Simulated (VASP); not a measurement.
All values below come from PBEsol GGA, VASP's PBE PAW potentials (set 64) (plane waves; VASP).

VASP ran on this input.

### INCAR
```
SYSTEM = CrAgS2
PREC = Accurate
ENCUT = 400
EDIFF = 1E-7
NELM = 100
ALGO = Normal
LREAL = .FALSE.
LASPH = .TRUE.
ISMEAR = -5
GGA = PS
LMAXMIX = 4
ISPIN = 2
LORBIT = 11
LWAVE = .FALSE.
LCHARG = .TRUE.
NEDOS = 601
ISIF = 2
LEFG = .TRUE.
```

File KPOINTS:
```
kpoints
0
Gamma
  8 8 8
```

File POSCAR:
```
CrAgS2
1
    1.7355097597     1.0019969734     6.6571091716
   -1.7355097597     1.0019969734     6.6571091716
    0.0000000000    -2.0039939469     6.6571091716
Cr Ag S
1 1 2
Direct
  0.0009883151   0.0009883151   0.0009883151
  0.1535461133   0.1535461133   0.1535461133
  0.7341463890   0.7341463890   0.7341463890
  0.2727161825   0.2727161825   0.2727161825
```

POTCAR, in this order: Cr_pv Ag S (PBE.64 set). Program: vasp_std. The INCAR's line for the spin-polarised start is left out here.

Output

File OSZICAR:
```
       N       E                     dE             d eps       ncg     rms          rms(c)
DAV:   1     0.230031395237E+03    0.23003E+03   -0.15490E+04  6288   0.125E+03
DAV:   2    -0.109869132839E+02   -0.24102E+03   -0.23363E+03  6168   0.337E+02
DAV:   3    -0.260902221009E+02   -0.15103E+02   -0.14829E+02  7164   0.851E+01
DAV:   4    -0.264191904670E+02   -0.32897E+00   -0.32847E+00  6828   0.130E+01
DAV:   5    -0.264292095312E+02   -0.10019E-01   -0.10017E-01  7918   0.219E+00    0.176E+01
DAV:   6    -0.257135276977E+02    0.71568E+00   -0.25103E+01  7252   0.503E+01    0.162E+01
DAV:   7    -0.243677631077E+02    0.13458E+01   -0.13007E+01  7560   0.569E+01    0.925E+00
DAV:   8    -0.242232276317E+02    0.14454E+00   -0.10514E+00  5940   0.102E+01    0.414E+00
DAV:   9    -0.241838694628E+02    0.39358E-01   -0.29298E-01  7116   0.556E+00    0.115E+00
DAV:  10    -0.241843762356E+02   -0.50677E-03   -0.24165E-02  6278   0.171E+00    0.483E-01
DAV:  11    -0.241837667485E+02    0.60949E-03   -0.34777E-03  7736   0.643E-01    0.203E-01
DAV:  12    -0.241838579336E+02   -0.91185E-04   -0.70584E-04  6978   0.206E-01    0.114E-01
DAV:  13    -0.241838464294E+02    0.11504E-04   -0.99380E-05  6932   0.107E-01    0.542E-02
DAV:  14    -0.241838516466E+02   -0.52172E-05   -0.45186E-05  7360   0.566E-02    0.194E-02
DAV:  15    -0.241838534151E+02   -0.17685E-05   -0.66028E-06  6608   0.229E-02    0.609E-03
DAV:  16    -0.241838535766E+02   -0.16149E-06   -0.53134E-07  7054   0.451E-03    0.282E-03
DAV:  17    -0.241838536200E+02   -0.43392E-07   -0.10274E-07  3228   0.281E-03
   1 F= -.24183854E+02 E0= -.24183854E+02  d E =0.000000E+00  mag=     3.0000
```

**OUTCAR**
```
------------------------ aborting loop because EDIFF is reached ----------------------------------------
  FORCE on cell =-STRESS in cart. coord.  units (eV):
  Direction    XX          YY          ZZ          XY          YZ          ZX
  --------------------------------------------------------------------------------------
  Total       -0.0027194     -0.0027194      0.0205456      0.0000000     -0.0000000      0.0000000
  in kB       -0.0627277     -0.0627277      0.4739123      0.0000000     -0.0000000      0.0000000
  external PRESSURE =       0.1161523 kB  Pullay stress =       0.0000000 kB
  volume of cell :       69.46
      direct lattice vectors                 reciprocal lattice vectors
     1.735509760  1.001996973  6.657109172     0.288099792  0.166334501  0.050071784
    -1.735509760  1.001996973  6.657109172    -0.288099792  0.166334501  0.050071784
     0.000000000 -2.003993947  6.657109172     0.000000000 -0.332669002  0.050071784
  FREE ENERGIE OF THE ION-ELECTRON SYSTEM (eV)
  ---------------------------------------------------
  free  energy   TOTEN  =       -24.1838536200 eV

  energy  without entropy=      -24.1838536200  energy(sigma->0) =      -24.18385362

 total charge

# of ion       s       p       d       tot
------------------------------------------
    1        0.289   6.306   4.140  10.736
    2        0.340   0.267   9.228   9.835
    3        1.322   2.382   0.000   3.704
    4        1.320   2.391   0.000   3.711
--------------------------------------------------
tot          3.272  11.346  13.368  27.986

 magnetization (x)

# of ion       s       p       d       tot
------------------------------------------
    1        0.034   0.038   2.756   2.828
    2        0.012   0.007   0.008   0.027
    3        0.000  -0.022   0.000  -0.021
    4       -0.005  -0.062   0.000  -0.066
--------------------------------------------------
tot          0.042  -0.038   2.764   2.768

 Electric field gradients after diagonalization (V/A^2)
 (convention: |V_zz| > |V_xx| > |V_yy|)
----------------------------------------------------------------------
 ion       V_xx      V_yy      V_zz     asymmetry (V_yy - V_xx)/ V_zz
----------------------------------------------------------------------
   1      -6.081    -6.080    12.160       0.000
   2      61.035    61.035  -122.071       0.000
   3      -8.985    -8.985    17.970       0.000
   4     -15.503   -15.503    31.006       0.000
```
(Selected blocks of OUTCAR.)

OUTCAR:
```
 val. band max:        6.5363106931   @ k =  -0.1250   0.1250   0.0000

 cond. band min:       7.0544103306   @ k =   0.5000   0.5000   0.0000


 Fermi energy:         6.5953724605

 spin component 1

 k-point     1 :       0.0000    0.0000    0.0000
  band No.  band energies     occupation
      1     -37.3720      1.00000
      2     -37.3391      1.00000
      3     -37.3391      1.00000
      4      -7.9713      1.00000
      5      -6.3203      1.00000
      6      -0.1621      1.00000
      7       1.5799      1.00000
      8       2.1232      1.00000
      9       2.1232      1.00000
     10       2.6305      1.00000
     11       2.6305      1.00000
     12       2.9330      1.00000
     13       2.9330      1.00000
     14       5.1656      1.00000
     15       5.1744      1.00000
     16       5.1744      1.00000
     17       5.4875      1.00000
     18       6.3201      1.00000
     19       6.3201      1.00000
     20       8.5863      0.00000
     21       8.8919      0.00000
     22       8.8919      0.00000

 k-point     2 :       0.1250   -0.0000   -0.0000
  band No.  band energies     occupation
      1     -37.3714      1.00000
      2     -37.3441      1.00000
      3     -37.3404      1.00000
      4      -7.7981      1.00000
      5      -6.2673      1.00000
      6       0.0349      1.00000
      7       1.6212      1.00000
      8       1.9703      1.00000
      9       2.1229      1.00000
     10       2.3817      1.00000
     11       2.6467      1.00000
     12       2.7626      1.00000
     13       3.0296      1.00000
     14       4.6636      1.00000
     15       4.9181      1.00000
     16       5.2619      1.00000
     17       5.7373      1.00000
     18       6.0502      1.00000
     19       6.4775      1.00000
     20       8.1480      0.00000
     21       8.7255      0.00000
     22       9.2895      0.00000

 k-point     3 :       0.2500   -0.0000   -0.0000
...
```

The run is ferromagnetic: its cell holds one Cr atom, so it can't show antiferromagnetic order between Cr atoms, which is what AgCrS2 has at low temperature.

The structure comes from a computed database's CrAgS2 entry (R3m); how it stands against other phases isn't given here. It was relaxed first, which changed the volume by -5 %.
